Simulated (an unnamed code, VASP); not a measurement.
# Cross-check of SnO2 between VASP and the unnamed code, part 2 of 3

One calculation is typed for both programs; each brings its own data sets. How far apart do they land? The cell is taken from a series of runs on this material, whose earlier steps may have relaxed, scaled, displaced or heated it; both programs get it as it stands.

VASP 6.6.1 and the unnamed code.

So far: Starting point; the unnamed code: zone-centre phonons, PBE, pair 1; VASP: zone-centre phonons, PBE, pair 1.

## (3) VASP: zone-centre phonons, PBE, pair 1 (continued)

Level of this step: PBE; plane waves and PAW (Sn_d, O) (VASP).

Numbers of over 12 decimals in the logs are rounded to 6 here.

Parts of OUTCAR (step 3):

```text
ion  position               nearest neighbor table
   1  0.000  0.000  0.353-   2 2.10   3 2.10   3 2.17   2 2.17   2 2.17   3 2.17
   2  0.333  0.665  0.388-   1 2.10   1 2.17   1 2.17
   3  0.667  0.335  0.319-   1 2.10   1 2.17   1 2.17

  LATTYP: Found a base centered orthorhombic cell.
 ALAT       =     3.3886408618
 B/A-ratio  =     1.6495721977
 C/A-ratio  =     8.3537917279

 Subroutine GETGRP returns: Found  4 space group operations
 (whereof  2 operations were pure point group operations)

The static configuration has the point symmetry C_1h.
 The point group associated with its full space group is C_2h.

 Found     25 irreducible k-points:

   k-points           NKPTS =     25   k-points in BZ     NKDIM =     25   number of bands    NBANDS=     19

   dimension x,y,z NGX =    28 NGY =   28 NGZ =  240
   dimension x,y,z NGXF=    56 NGYF=   56 NGZF=  480

   ENCUT  =  600.0 eV  44.10 Ry    6.64 a.u.   6.77  6.53 56.54*2*pi/ulx,y,z

   NELECT =      26.0000    total number of electrons

 k-points in reciprocal lattice and weights: Automatic mesh
   0.00000000  0.00000000  0.00000000       0.012
   0.11111111  0.00000000  0.00000000       0.049
   0.22222222 -0.00000000  0.00000000       0.049
   0.33333333  0.00000000  0.00000000       0.049
   0.44444444 -0.00000000  0.00000000       0.049
   0.00000000  0.11111111  0.00000000       0.025
   0.11111111  0.11111111  0.00000000       0.049
   0.22222222  0.11111111  0.00000000       0.049
   0.33333333  0.11111111  0.00000000       0.049
[...]
0.00000000  0.44444444  0.00000000       0.025
   0.11111111  0.44444444  0.00000000       0.025

 average (electrostatic) potential at core
       1-111.5118       2 -79.6350       3 -79.6350

  Total       -3.0073152     -0.8174980      0.0064230      0.0000000      0.0210335      0.0000000
  in kB      -17.9716491     -4.8853497      0.0383835      0.0000000      0.1256958      0.0000000
  external PRESSURE =      -7.6062051 kB  Pullay stress =       0.0000000 kB

  energy-cutoff  :      600.00
  volume of cell :      268.10
      direct lattice vectors                 reciprocal lattice vectors
     3.388640862  0.000000000  0.000000000     0.295103565  0.178897029  0.000000000
    -1.694320431  2.794903877  0.000000000     0.000000000  0.357794058  0.000000000
     0.000000000  0.000000000 28.308000000     0.000000000  0.000000000  0.035325703

 POSITION                                       TOTAL-FORCE (eV/Angst)
 -----------------------------------------------------------------------------------
      0.00000      0.00000     10.00000         0.000000      0.000000     -0.000000
      0.00000      1.85992     10.97720         0.000000      0.010584      0.046200
      1.69432      0.93499      9.02280        -0.000000     -0.010584     -0.046200
 -----------------------------------------------------------------------------------
    total drift:                                0.000000     -0.000004      0.000048

 Eigenvectors and eigenvalues of the dynamical matrix
 ----------------------------------------------------

   1 f  =   14.903777 THz    93.643191 2PiTHz  497.136479 cm-1    61.637040 meV
             X         Y         Z           dx          dy          dz
      0.000000  0.000000 10.000000     0.000000   -0.124338   -0.443456
      0.000000  1.859916 10.977204     0.000000    0.169215    0.604409
      1.694320  0.934988  9.022796    -0.000000    0.169215    0.604409

   2 f  =   13.786537 THz    86.623368 2PiTHz  459.869383 cm-1    57.016511 meV
             X         Y         Z           dx          dy          dz
      0.000000  0.000000 10.000000     0.000000   -0.000000   -0.000000
      0.000000  1.859916 10.977204     0.000000    0.367031    0.604391
      1.694320  0.934988  9.022796    -0.000000   -0.367031   -0.604391

   3 f  =   12.966971 THz    81.473883 2PiTHz  432.531603 cm-1    53.627060 meV
             X         Y         Z           dx          dy          dz
      0.000000  0.000000 10.000000    -0.000000   -0.000000    0.000000
      0.000000  1.859916 10.977204    -0.000000    0.604391   -0.367031
      1.694320  0.934988  9.022796     0.000000   -0.604391    0.367031

   4 f  =   12.372684 THz    77.739864 2PiTHz  412.708300 cm-1    51.169285 meV
             X         Y         Z           dx          dy          dz
      0.000000  0.000000 10.000000     0.000000    0.000000   -0.000000
      0.000000  1.859916 10.977204    -0.707107   -0.000000    0.000000
      1.694320  0.934988  9.022796     0.707107    0.000000    0.000000

   5 f  =   11.450177 THz    71.943581 2PiTHz  381.936777 cm-1    47.354104 meV
             X         Y         Z           dx          dy          dz
      0.000000  0.000000 10.000000     0.000000    0.443705   -0.124072
      0.000000  1.859916 10.977204     0.000000   -0.604317    0.169313
      1.694320  0.934988  9.022796    -0.000000   -0.604317    0.169313

   6 f  =    9.693901 THz    60.908577 2PiTHz  323.353734 cm-1    40.090735 meV
             X         Y         Z           dx          dy          dz
      0.000000  0.000000 10.000000    -0.461203   -0.000000   -0.000000
      0.000000  1.859916 10.977204     0.627412   -0.000000    0.000000
      1.694320  0.934988  9.022796     0.627412   -0.000000   -0.000000

   7 f/i=    0.000428 THz     0.002691 2PiTHz    0.014287 cm-1     0.001771 meV
             X         Y         Z           dx          dy          dz
      0.000000  0.000000 10.000000    -0.000000   -0.865788   -0.195075
      0.000000  1.859916 10.977204    -0.000000   -0.317882   -0.071621
      1.694320  0.934988  9.022796    -0.000000   -0.317882   -0.071621

   8 f/i=    0.004500 THz     0.028274 2PiTHz    0.150101 cm-1     0.018610 meV
             X         Y         Z           dx          dy          dz
      0.000000  0.000000 10.000000     0.887295   -0.000000   -0.000000
      0.000000  1.859916 10.977204     0.326120   -0.000000   -0.000000
      1.694320  0.934988  9.022796     0.326120   -0.000000   -0.000000

   9 f/i=    0.005202 THz     0.032683 2PiTHz    0.173506 cm-1     0.021512 meV
             X         Y         Z           dx          dy          dz
      0.000000  0.000000 10.000000     0.000000   -0.195135    0.865967
      0.000000  1.859916 10.977204     0.000000   -0.071539    0.317638
      1.694320  0.934988  9.022796     0.000000   -0.071539    0.317638

 ELASTIC MODULI CONTR FROM IONIC RELAXATION (kBar)
 Direction    XX          YY          ZZ          XY          YZ          ZX
 --------------------------------------------------------------------------------
 XX         -71.3845    -79.9244    -96.5749     -0.0000    -23.8125     -0.0000
 YY         -79.9244    -89.5764   -108.7991     -0.0000    -23.2386     -0.0000
 ZZ         -96.5749   -108.7991   -135.6234     -0.0000     -6.8595     -0.0000
 XY          -0.0000     -0.0000     -0.0000     -2.5259     -0.0000    -16.6922
 YZ         -23.8125    -23.2386     -6.8595     -0.0000   -137.3369     -0.0000
 ZX          -0.0000     -0.0000     -0.0000    -16.6922     -0.0000   -110.3082
 --------------------------------------------------------------------------------
```

## (4) Side by side

Known differences besides the potentials themselves: fixed occupations in the unnamed code, narrow Gaussian smearing in VASP; the unnamed code cuts the interaction across the vacuum, VASP repeats the sheet without a dipole correction; the cutoff is 420 eV in the unnamed code and 600 eV in VASP. Total energies have different zeros and are not compared.

Both answers:

```csv
quantity,unnamed code,VASP,difference
optical mode 1 (cm⁻¹),317.1,323.4,-1.92 %
optical mode 2 (cm⁻¹),377.1,381.9,-1.25 %
optical mode 3 (cm⁻¹),409.5,412.7,-0.78 %
optical mode 4 (cm⁻¹),430.2,432.5,-0.53 %
optical mode 5 (cm⁻¹),458.5,459.9,-0.31 %
optical mode 6 (cm⁻¹),499.0,497.1,+0.38 %
```

Modes are paired by rising frequency, not by their patterns, so a pair may set unlike modes beside each other; they are those without the splitting of longitudinal modes. Where the cell holds vacuum, a pressure given here is an average over it and none of the material.

## (5) the unnamed code: zone-centre phonons, PBE, pair 2

Second derivatives magnify differences that forces hide, and they need a tight electronic threshold.

The cell is taken from a series of runs on this material, whose earlier steps may have relaxed, scaled, displaced or heated it; both programs get it as it stands.

input.yaml

```yaml
crystal:
  lattice:
    - [3.2272770113, 0.0, 0.0]
    - [-1.6136385057, 2.9346490708, 0.0]
    - [0.0, 0.0, 28.308]
  atoms:
    - { symbol: Sn, position: [0.0, 0.0, 0.3532570298] }
    - { symbol: O, position: [0.3346721877, 0.6693443754, 0.3877777136] }
    - { symbol: O, position: [0.6653278123, 0.3306556246, 0.318736346] }
  periodic: [true, true, false]
kpoints:
  mp_grid: { grid: [9, 9, 1] }
hamiltonian:
  xc: pbe
  pseudopotentials: { kind: paw, paw: { folder: soft_1 } }
scf:
  occupations: { method: fixed }
output:
  eigenvalues: true
phonons:
  method: dfpt
```

Started as:

```bash
$ dft run input.yaml --threads 4 --pin off --max-ram 16384MiB --backend cpu --events-out ev --progress --plain --runs-dir out
```

The log of the run:

```text
[...]
Crystal: 3 atoms, lattice volume = 268.103 Å³
Basis set: ecut = 420 eV, 5343 PW (Γ), exchange–correlation on 48×48×384 points (8 copies of the dense FFT grid, shifted against one another)
Bands: 17, of which v1, the nominal top of the filled ones, is band 13 counted from 1 (12 counted from 0)
Symmetry: 4 space group operations
[...]
k-point 2: bands = [... 9 lower, -10.0988, -9.2706, -8.5460, -8.2417, -4.2717, -1.5082, 0.1899, 0.6982]
  k-point 24: bands = [... 9 lower, -10.9651, -9.5863, -8.5766, -8.1226, -2.9613, -0.2320, 0.6028, 2.5068]
[...]
ASR residual: 1.066e-4 → 0.000e0 eV/Å²; symmetrization residual: 6.438e-6 eV/Å²
[...]
ASR residual per site (eV/Å²): 8.33e-5 1.07e-4 1.01e-4
  Γ frequencies (cm⁻¹): 0.00 0.00 0.00 313.31 384.20 408.75 433.72 456.05 496.70
[...]
[key lines of the parts left out:]
SCF converged after 10 iterations
Free energy (F): -7158.533994 eV
Fermi energy:    -8.074221 eV
```

Wall time 29 s (4 threads of Arm Neoverse V2, shared host); peak memory 0.83 GiB.

## (6) VASP: zone-centre phonons, PBE, pair 2

The same cell, functional and mesh now go to VASP, with its own data sets.

INCAR

```
SYSTEM = SnO2
PREC = Accurate
ENCUT = 600
EDIFF = 1E-08
NELM = 120
ISMEAR = 0
SIGMA = 0.01
LREAL = .FALSE.
ALGO = Normal
GGA = PE
NBANDS = 19
LORBIT = 11
LWAVE = .FALSE.
LCHARG = .FALSE.
ISIF = 2
IBRION = 8
LASPH = .TRUE.
GGA_COMPAT = .FALSE.
EFERMI = MIDGAP
NELMDL = -8
KPAR = 2
```

POSCAR

```
SnO2
1.0
    3.2272770113      0.0000000000      0.0000000000
   -1.6136385057      2.9346490708      0.0000000000
    0.0000000000      0.0000000000     28.3080000000
Sn O
1 2
Direct
    0.0000000000      0.0000000000      0.3532570298
    0.3346721877      0.6693443754      0.3877777136
    0.6653278123      0.3306556246      0.3187363460
```

KPOINTS

```
Automatic mesh
0
Gamma
9 9 1
0 0 0
```

Potentials, in the order of the species: Sn_d and O (PBE family, release 64).

Started as:

```bash
$ mpirun -np 2 vasp_std
```

The log of the run:

```text
[... set-up lines as in an earlier step ...]
 entering main loop
       N       E                     dE             d eps       ncg     rms          rms(c)
DAV:   1     0.246903240592E+03    0.24690E+03   -0.12263E+04  1086   0.122E+03
DAV:   2     0.176536848328E+02   -0.22925E+03   -0.22277E+03  1324   0.274E+02
DAV:   3    -0.202937631811E+02   -0.37947E+02   -0.37856E+02  1288   0.133E+02
DAV:   4    -0.211733181552E+02   -0.87955E+00   -0.87889E+00  1310   0.240E+01
[...]
DAV:  25    -0.181152815177E+02   -0.24466E-06   -0.24272E-09   978   0.264E-04    0.531E-05
DAV:  26    -0.181152815351E+02   -0.17474E-07   -0.78608E-11  1150   0.984E-05    0.865E-06
DAV:  27    -0.181152815437E+02   -0.85429E-08    0.87965E-11   840   0.523E-05
   1 F= -.18115282E+02 E0= -.18115282E+02  d E =0.000000E+00
 Linear response reoptimize wavefunctions to high precision
DAV:   1    -0.181152815490E+02   -0.52864E-08    0.12787E-10   981   0.358E-05
DAV:   2    -0.181152815490E+02   -0.18190E-10    0.12843E-10   966   0.135E-05
 Linear response DOF=           6
 Linear response progress:
[...]
RMM:  14    -0.359854275343E+00    0.28497E-07    0.39210E-08  1999   0.306E-05    0.308E-06
RMM:  15    -0.359854260610E+00    0.14733E-07   -0.22775E-08  1952   0.247E-05    0.917E-07
RMM:  16    -0.359854257352E+00    0.32587E-08   -0.10683E-08  1902   0.162E-05    0.613E-07
 first order change of Fermi-energy  -0.34381E-01
 force on displaced ion       2 direction 2 :   0.000  -7.591   0.946
 Linear response progress:
  Degree of freedom:   6/  6
       N       E                     dE             d eps       ncg     rms          rms(c)
RMM:   1    -0.407180144947E+00   -0.40718E+00    0.20610E-01  2000   0.399E+00
RMM:   2    -0.394846253899E+00    0.12334E-01   -0.13685E-02  1678   0.994E-01    0.184E-01
RMM:   3    -0.395764054494E+00   -0.91780E-03   -0.21089E-03  1846   0.313E-01    0.804E-02
RMM:   4    -0.396405781098E+00   -0.64173E-03   -0.30248E-04  1812   0.124E-01    0.402E-02
[...]
RMM:  19    -0.396614320431E+00    0.12515E-07    0.10167E-07  2033   0.465E-05    0.188E-06
RMM:  20    -0.396614297476E+00    0.22955E-07    0.25181E-09  1974   0.297E-05    0.134E-06
RMM:  21    -0.396614291940E+00    0.55355E-08    0.42190E-09  1960   0.255E-05    0.514E-07
 first order change of Fermi-energy  -0.16932E+01
 force on displaced ion       2 direction 3 :  -0.000   0.944 -11.585
 Linear response finished
```

Parts of OUTCAR (step 6):

```text
  Total       -0.7827008     -3.0062227      0.0067019      0.0000000     -0.0222281      0.0000000
  in kB       -4.6774023    -17.9651203      0.0400504      0.0000000     -0.1328347      0.0000000
  external PRESSURE =      -7.5341574 kB  Pullay stress =       0.0000000 kB

 POSITION                                       TOTAL-FORCE (eV/Angst)
 -----------------------------------------------------------------------------------
      0.00000      0.00000     10.00000         0.000000      0.000000      0.000000
     -0.00000      1.96429     10.97721         0.000000     -0.011294      0.046263
      1.61364      0.97036      9.02279        -0.000000      0.011294     -0.046263
 -----------------------------------------------------------------------------------
    total drift:                                0.000000      0.000001      0.000060

[... 1 part as in an earlier step ...]

[... 1 further part left out ...]
```

## (7) Side by side

Compared:

```csv
quantity,unnamed code,VASP,difference
optical mode 1 (cm⁻¹),313.3,319.3,-1.86 %
optical mode 2 (cm⁻¹),384.2,389.4,-1.33 %
optical mode 3 (cm⁻¹),408.8,412.1,-0.81 %
optical mode 4 (cm⁻¹),433.7,436.9,-0.74 %
optical mode 5 (cm⁻¹),456.1,457.1,-0.23 %
optical mode 6 (cm⁻¹),496.7,494.5,+0.45 %
```

Modes are paired by rising frequency, not by their patterns, so a pair may set unlike modes beside each other; they are those without the splitting of longitudinal modes. Where the cell holds vacuum, a pressure given here is an average over it and none of the material.

(Continued in part 3 of 3.)

[Lines on the potential files, build, host, timing and source positions are cut from VASP's logs without a mark.]

[Logs are printed without paths, hosts, clocks, repeated set-up lines and the standing remarks that a program may print on its own settings, such as how far it seeks lower states.]

[Hosts, paths, dates, database ids (printed as entryN), source tags and the programs' standing remarks are cut or masked in the printed files.]

[VASP runs that did not converge can be left out without a line of their own.]
